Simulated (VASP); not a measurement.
# SiTe2 (R-3m) in VASP: further runs

Aim: see how the results for SiTe2 move with the level of theory and the settings. Levels: PBEsol, r2SCAN, r2SCAN+D4. Tasks: single point.

Everything below comes from runs of VASP 6.6.1. Logs are shortened: lines on timing, memory, paths and dates and some standing lists are left out, and cuts for length are marked.

### Step 1. The cell of the first run

Symmetry: R-3m, No. 166, trigonal system. The conventional cell has a = 3.775 Å, b = 3.775 Å, c = 20.638 Å, α = 90.00°, β = 90.00°, γ = 120.00°. Si (site symmetry -3m) has 6 Te at 2.71 Å within 3.6 Å. Te (site symmetry 3m) has 3 Si at 2.71 Å within 3.6 Å.

### Step 2. Single point, PBEsol

Contents of INCAR:

```
PREC     = Accurate       # precision mode
ENCUT    = 520            # plane-wave cutoff, eV
EDIFF    = 1E-7           # SCF threshold, eV
ISMEAR   = -1             # smearing method
SIGMA    = 0.02           # smearing width, eV
LREAL    = False          # projectors in reciprocal space
LASPH    = True           # aspherical terms in the spheres
NELM     = 60             # most SCF steps
ALGO     = Normal         # electronic algorithm
ISIF     = 2              # what is computed and relaxed
LWAVE    = False          # write WAVECAR
LCHARG   = False          # write CHGCAR
GGA      = PS             # functional
NBANDS   = 15             # bands
```

Contents of KPOINTS:

```
regular mesh
0
Gamma
  6 6 6
```

Contents of POSCAR:

```
SiTe2
1.0
    1.8876949122      1.0898611657      6.8791869006
   -1.8876949122      1.0898611657      6.8791869006
    0.0000000000     -2.1797223314      6.8791869006
Si Te
1 2
Direct
    0.0000000000      0.0000000000      0.0000000000
    0.2551965251      0.2551965251      0.2551965251
    0.7448034749      0.7448034749      0.7448034749
```

Potentials or basis: VASP PAW PBE potentials, release 64 (Si, Te).

On the command line:

```
cat potpaw_PBE.64/Si/POTCAR potpaw_PBE.64/Te/POTCAR > POTCAR
mpirun -np 1 vasp_std > vasp.out
```

OUTCAR:

```text
PREC = Accurate
   ENCUT = 520
   EDIFF = 1E-7
   ISMEAR = -1
   LREAL = False
   LASPH = True
   NELM = 60
   ISIF = 2
   GGA = PS

 ion  position               nearest neighbor table
   1  0.000  0.000  0.000-   3 2.71   2 2.71   3 2.71   3 2.71   2 2.71   2 2.71
   2  0.255  0.255  0.255-   1 2.71   1 2.71   1 2.71
   3  0.745  0.745  0.745-   1 2.71   1 2.71   1 2.71

  LATTYP: Found a trigonal (rhomboedric) cell.
 ALAT       =     7.2162595474
 COS(alpha) =     0.8631422751

  Lattice vectors:

 A1 = (   1.8876949122,   1.0898611657,   6.8791869006)
 A2 = (  -1.8876949122,   1.0898611657,   6.8791869006)
 A3 = (   0.0000000000,  -2.1797223314,   6.8791869006)

Analysis of symmetry for initial positions (statically):
=====================================================================
 Subroutine PRICEL returns:
 Original cell was already a primitive cell.

 Routine SETGRP: Setting up the symmetry group for a
 trigonal (rhombohedral) supercell.

 Subroutine GETGRP returns: Found 12 space group operations
 (whereof 12 operations were pure point group operations)
 out of a pool of 12 trial point group operations.

The static configuration has the point symmetry D_3d.

Analysis of symmetry for dynamics (positions and initial velocities):
=====================================================================
 Subroutine PRICEL returns:
 Original cell was already a primitive cell.

 Routine SETGRP: Setting up the symmetry group for a
 trigonal (rhombohedral) supercell.

 Subroutine GETGRP returns: Found 12 space group operations
 (whereof 12 operations were pure point group operations)
 out of a pool of 12 trial point group operations.

The dynamic configuration has the point symmetry D_3d.

 Subroutine INISYM returns: Found 12 space group operations
 (whereof 12 operations are pure point group operations),
 and found     1 'primitive' translations

----------------------------------------------------------------------------------------

                                     Primitive cell

  volume of cell :      84.9164

  direct lattice vectors                    reciprocal lattice vectors
     1.887694912  1.089861166  6.879186901     0.264873310  0.152924677  0.048455339
    -1.887694912  1.089861166  6.879186901    -0.264873310  0.152924677  0.048455339
     0.000000000 -2.179722331  6.879186901     0.000000000 -0.305849354  0.048455339

  length of vectors
     7.216259547  7.216259547  7.216259547     0.309663926  0.309663926  0.309663926

  position of ions in fractional coordinates (direct lattice)
     0.000000000  0.000000000  0.000000000
     0.255196525  0.255196525  0.255196525
     0.744803475  0.744803475  0.744803475

  ion indices of the primitive-cell ions
   primitive index   ion index
                 1           1
                 2           2
                 3           3

----------------------------------------------------------------------------------------

 KPOINTS: regular mesh

Automatic generation of k-mesh.
 Grid dimensions read from file:
 generate k-points for:    6    6    6

 Generating k-lattice:

  Cartesian coordinates                     Fractional coordinates (reciprocal lattice)
     0.044145552  0.025487446  0.008075890     0.166666667 -0.000000000  0.000000000
    -0.044145552  0.025487446  0.008075890    -0.000000000  0.166666667  0.000000000
     0.000000000 -0.050974892  0.008075890     0.000000000  0.000000000  0.166666667

  Length of vectors
     0.051610654  0.051610654  0.051610654

  Shift w.r.t. Gamma in fractional coordinates (k-lattice)
     0.000000000  0.000000000  0.000000000

 Subroutine IBZKPT returns following result:
 ===========================================

 Found     32 irreducible k-points:

 Following reciprocal coordinates:
            Coordinates               Weight
  0.000000  0.000000  0.000000      1.000000
  0.166667 -0.000000  0.000000      6.000000
  0.333333 -0.000000  0.000000      6.000000
  0.500000  0.000000  0.000000      3.000000
  0.166667  0.166667  0.000000      6.000000
  0.333333  0.166667  0.000000     12.000000
[... 16 lines left out ...]
  0.500000  0.500000  0.166667      6.000000
 -0.333333  0.500000  0.166667     12.000000
 [... further k-points ...]
   k-points           NKPTS =     32   k-points in BZ     NKDIM =     32   number of bands    NBANDS=     15
   number of dos      NEDOS =    301   number of ions     NIONS =      3
   total plane-waves  NPLWV = 157464
   dimension x,y,z NGX =    54 NGY =   54 NGZ =   54
   dimension x,y,z NGXF=   108 NGYF=  108 NGZF=  108
   ions per type =               1   2
   NGX,Y,Z   is equivalent  to a cutoff of  12.44, 12.44, 12.44 a.u.
   NGXF,Y,Z  is equivalent  to a cutoff of  24.88, 24.88, 24.88 a.u.
 SYSTEM =  unknown system
   PREC   = accura    normal or accurate (medium, high low for compatibility)
   ISTART =      0    job   : 0-new  1-cont  2-samecut
   ICHARG =      2    charge: 1-file 2-atom 10-const
   ISPIN  =      1    spin polarized calculation?
   LNONCOLLINEAR =      F non collinear calculations
   LSORBIT =      F    spin-orbit coupling
   LASPH  =      T    aspherical Exc in radial PAW
   ENCUT  =  520.0 eV  38.22 Ry    6.18 a.u.  13.42 13.42 13.42*2*pi/ulx,y,z
   NELM   =     60;   NELMIN=  2; NELMDL= -5     # of ELM steps
   EDIFF  = 0.1E-06   stopping-criterion for ELM
   LREAL  =      F    real-space projection
   EDIFFG = 0.1E-05   stopping-criterion for IOM
   NSW    =      0    number of steps for IOM
   IBRION =     -1    ionic relax: 0-MD 1-quasi-New 2-CG
   NFREE  =      0    steps in history (QN), initial steepest desc. (CG)
   ISIF   =      2    stress and relaxation
   ISYM   =      2    0-nonsym 1-usesym 2-fastsym
   POTIM  = 0.5000    time-step for ionic-motion
   TEBEG  =    0.0;   TEEND  =   0.0 temperature during run
   PSTRESS=    0.0 pullay stress
   NELECT =      16.0000    total number of electrons
   NUPDOWN=      -1.0000    fix difference up-down
   EMIN   =  10.00;   EMAX   =-10.00  energy-range for DOS
   EFERMI =   0.00;   METHOD = LEGACY
   ISMEAR =    -1;   SIGMA  =   0.02  broadening in eV -4-tet -1-fermi 0-gaus
   EFERMI_NEDOS =   21; number of points for ismear=-14 and -15
   IALGO  =     38    algorithm
   IMIX   =      4    mixing-type and parameters
     AMIX     =   0.40;   BMIX     =  1.00
     AMIX_MAG =   1.60;   BMIX_MAG =  1.00
  volume/ion in A,a.u.               =      28.31       191.01
  Fermi-wavevector in a.u.,A,eV,Ry     =   0.938536  1.773576 11.984695  0.880850
  Thomas-Fermi vector in A             =   2.065758
   LORBIT       =      0    0 simple, 1 ext, 2 COOP (PROOUT), +10 PAW based schemes
   GGA     = PS    functional components
   LHFCALC =     F    Hartree Fock is set to
   AEXX    =    0.0000 exact exchange contribution
   IVDW    =     0    specifies the selected vdW correction
   LEPSILON=     F    determine dielectric tensor
   LRPA    =     F    only Hartree local field effects (RPA)
 non-spin polarized calculation
  energy-cutoff  :      520.00
  volume of cell :       84.92
 maximum number of plane-waves:      2303
 NGX is ok and might be reduce to    54
   NGX = 27   NGY = 27   NGZ = 27

 number of electron      16.0000000 magnetization

 Free energy of the ion-electron system (eV)
  ---------------------------------------------------
  ext. energy  EPLUGINS =         0.00000000
  ---------------------------------------------------
  free energy    TOTEN  =       -12.72983392 eV

  energy without entropy =      -12.72784640  energy(sigma->0) =      -12.72884016

 E-fermi :   5.9308     XC(G=0):  -9.3843

 val. band max:        5.9009276474   @ k =   0.3333   0.3333   0.0000
 cond. band min:       5.9677854452   @ k =   0.1667  -0.0000   0.0000
 fundamental gap:      0.0668577977
 Fermi energy:         5.9307750572

 k-point     1 :       0.0000    0.0000    0.0000
  band No.  band energies     occupation
      1      -7.6718      2.00000
      2      -5.6654      2.00000
      3      -0.6990      2.00000
      4       5.0118      2.00000
      5       5.3140      2.00000
      6       5.3140      2.00000
      7       5.8173      1.99316
      8       5.8173      1.99316
      9       6.8460      0.00000
     10       9.0348      0.00000
     11       9.1630      0.00000
     12       9.1630      0.00000
     13      10.8740      0.00000
     14      12.3788      0.00000
     15      12.3788      0.00000

 k-point     2 :       0.1667   -0.0000    0.0000
  band No.  band energies     occupation
      1      -7.3298      2.00000
      2      -5.4287      2.00000
      3      -0.5242      2.00000
      4       2.8493      2.00000
      5       4.1552      2.00000
      6       4.3509      2.00000
      7       5.0657      2.00000
      8       5.9678      0.27162
      9       7.6214      0.00000
     10       9.0609      0.00000
     11       9.6870      0.00000
     12      10.3279      0.00000
     13      11.0669      0.00000
     14      12.0104      0.00000
     15      13.2246      0.00000

 k-point     3 :       0.3333   -0.0000    0.0000
  band No.  band energies     occupation
      1      -6.3648      2.00000
      2      -4.9216      2.00000
      3      -1.0143      2.00000
      4       1.1578      2.00000
      5       2.3982      2.00000
      6       3.4366      2.00000
      7       4.7072      2.00000
      8       5.4631      2.00000
      9       6.1646      0.00002
     10       8.9756      0.00000
     11      10.1929      0.00000
     12      10.5068      0.00000
     13      11.1034      0.00000
     14      12.9957      0.00000
     15      14.1054      0.00000

 k-point     4 :       0.5000    0.0000    0.0000
  band No.  band energies     occupation
      1      -5.2423      2.00000
      2      -5.0593      2.00000
      3      -1.8921      2.00000
      4       0.4770      2.00000
      5       2.7866      2.00000
      6       3.1079      2.00000
      7       3.8229      2.00000
      8       5.1997      2.00000
      9       5.6442      2.00000
     10       8.3484      0.00000
     11      10.2101      0.00000
     12      10.6659      0.00000
     13      11.3785      0.00000
     14      13.0148      0.00000
     15      14.1585      0.00000
[... 307 lines left out ...]
 k-point    22 :      -0.1667    0.3333    0.1667
  band No.  band energies     occupation
      1      -5.5562      2.00000
      2      -4.7027      2.00000
      3      -1.7408      2.00000
      4       0.7313      2.00000
      5       1.9657      2.00000
      6       2.4875      2.00000
      7       3.8971      2.00000
      8       5.2594      2.00000
      9       6.7769      0.00000
     10       9.3936      0.00000
     11       9.7030      0.00000
     12      10.5469      0.00000
     13      11.0082      0.00000
     14      12.7885      0.00000
     15      13.8954      0.00000

 k-point    23 :       0.5000    0.5000    0.1667
  band No.  band energies     occupation
      1      -6.2980      2.00000
      2      -5.0514      2.00000
      3      -0.9779      2.00000
      4       1.1397      2.00000
      5       2.8916      2.00000
      6       3.3666      2.00000
      7       4.5474      2.00000
      8       5.6794      1.99999
      9       5.7348      1.99989
     10       9.1360      0.00000
     11       9.6508      0.00000
     12      10.0273      0.00000
     13      10.4795      0.00000
     14      13.7165      0.00000
     15      14.1997      0.00000

 k-point    24 :      -0.3333    0.5000    0.1667
  band No.  band energies     occupation
      1      -5.4897      2.00000
      2      -4.7895      2.00000
      3      -1.7986      2.00000
      4       0.7049      2.00000
      5       2.0311      2.00000
      6       2.8323      2.00000
      7       4.4240      2.00000
      8       4.7040      2.00000
      9       6.2268      0.00000
     10       8.6774      0.00000
     11       9.8698      0.00000
     12      10.7169      0.00000
     13      11.1095      0.00000
     14      13.1744      0.00000
     15      14.1623      0.00000

 [... further k-points ...]

------------------------ aborting loop because EDIFF is reached ----------------------------------------

  FORCE on cell =-STRESS in cart. coord.  units (eV):
  Direction    XX          YY          ZZ          XY          YZ          ZX
  --------------------------------------------------------------------------------------
  -------------------------------------------------------------------------------------
  Total       -0.6755570     -0.6755570      0.0692911      0.0000000      0.0000000      0.0000000
  in kB      -12.7462158    -12.7462158      1.3073647      0.0000000      0.0000000      0.0000000
  external PRESSURE =      -8.0616889 kB  Pullay stress =       0.0000000 kB

 VOLUME and BASIS-vectors are now :
 -----------------------------------------------------------------------------
  energy-cutoff  :      520.00
  volume of cell :       84.92
      direct lattice vectors                 reciprocal lattice vectors
     1.887694912  1.089861166  6.879186901     0.264873310  0.152924677  0.048455339
    -1.887694912  1.089861166  6.879186901    -0.264873310  0.152924677  0.048455339
     0.000000000 -2.179722331  6.879186901     0.000000000 -0.305849354  0.048455339

 POSITION                                       TOTAL-FORCE (eV/Angst)
 -----------------------------------------------------------------------------------
      0.00000      0.00000      0.00000        -0.000000      0.000000      0.000000
      0.00000      0.00000      5.26663         0.000000      0.000000     -0.059454
      0.00000      0.00000     15.37093         0.000000     -0.000000      0.059454
 -----------------------------------------------------------------------------------
    total drift:                                0.000000     -0.000000     -0.000000

  FREE ENERGIE OF THE ION-ELECTRON SYSTEM (eV)
  ---------------------------------------------------
  free  energy   TOTEN  =       -12.7298339173 eV

  energy  without entropy=      -12.7278463956  energy(sigma->0) =      -12.72884016
```

Run time: 3.3 min. Hardware: 1 thread of Intel Xeon 8259CL, shared host; peak memory 0.38 GiB.

What came out:

* Free energy: -12.7298 eV
* Pressure: -0.8 GPa
* Largest force: 0.059 eV/Å
* Band gap on the k mesh: zero (bands 8 and 9 overlap by 0.74 eV)

Forces in eV/Å, atoms in the order of the input:
```
Si   0.000  0.000  0.000
Te   0.000  0.000 -0.059
Te   0.000  0.000  0.059
```

Caveat: the PAW data sets were made with another functional, which shifts forces and pressure a little; spin-orbit coupling is left out, which moves the levels of the heavy elements.

### Step 3. Single point, r2SCAN

POSCAR is that of step 2.

Contents of INCAR.step1:

```
PREC = Accurate ; ENCUT = 520
ISMEAR = -1 ; SIGMA = 0.02
LREAL = False ; LASPH = True
NELM = 80 ; NBANDS = 15
GGA = PE ; ALGO = Normal
EDIFF = 1E-4 ; LWAVE = True
LCHARG = False
```

Contents of INCAR.step2:

```
PREC = Accurate ; ENCUT = 520
EDIFF = 1E-6 ; ISMEAR = -1
SIGMA = 0.02 ; LREAL = False
LASPH = True ; NELM = 80
ALGO = Normal ; ISIF = 2
LWAVE = False ; LCHARG = False
METAGGA = R2SCAN ; LMIXTAU = True
NBANDS = 15 ; ISTART = 1
```

KPOINTS is that of step 2.

Potentials or basis: VASP PAW PBE potentials, release 64 (Si, Te).

On the command line:

```
cat potpaw_PBE.64/Si/POTCAR potpaw_PBE.64/Te/POTCAR > POTCAR
cp INCAR.step1 INCAR
mpirun -np 1 vasp_std > vasp.out
cp INCAR.step2 INCAR
mpirun -np 1 vasp_std > vasp.out
```

Run time: 16 min. Hardware: 1 thread of Intel Xeon 8259CL, shared host; peak memory 0.44 GiB.

It converged, with:

* Free energy: -59.4309 eV
* Pressure: 0.8 GPa
* Largest force: 0.041 eV/Å
* Band gap on the k mesh: zero (bands 8 and 9 overlap by 0.75 eV)

Forces on the atoms (eV/Å):
```
Si   0.000  0.000  0.000
Te   0.000  0.000  0.041
Te   0.000  0.000 -0.041
```

Stress tensor (GPa, compression positive):
```
0.95 0.00 0.00
0.00 0.95 0.00
0.00 0.00 0.56
```

Levels at points of the mesh, in eV from the Fermi level:
| k point | band 5 | band 6 | band 7 | band 8 | band 9 | band 10 | band 11 | band 12 |
| --- | --- | --- | --- | --- | --- | --- | --- | --- |
| (0.00, 0.00, 0.00) | -0.73 | -0.73 | -0.17 | -0.17 | 1.32 | 3.40 | 3.40 | 3.57 |
| (0.50, 0.00, 0.00) | -3.29 | -3.02 | -2.18 | -0.81 | -0.14 | 2.70 | 4.69 | 4.99 |
| (0.50, 0.50, 0.00) | -3.15 | -3.10 | -1.08 | -0.72 | -0.57 | 3.43 | 3.48 | 3.98 |
| (0.50, 0.50, 0.50) | -0.79 | -0.79 | -0.08 | -0.08 | 2.19 | 3.36 | 3.36 | 3.44 |

Caveat: the PAW data sets were made with another functional, which shifts forces and pressure a little; spin-orbit coupling is left out, which moves the levels of the heavy elements.

(Part 1 of 2 ends here.)

The gap in the log of VASP goes by the Fermi energy; the results here count the filled bands.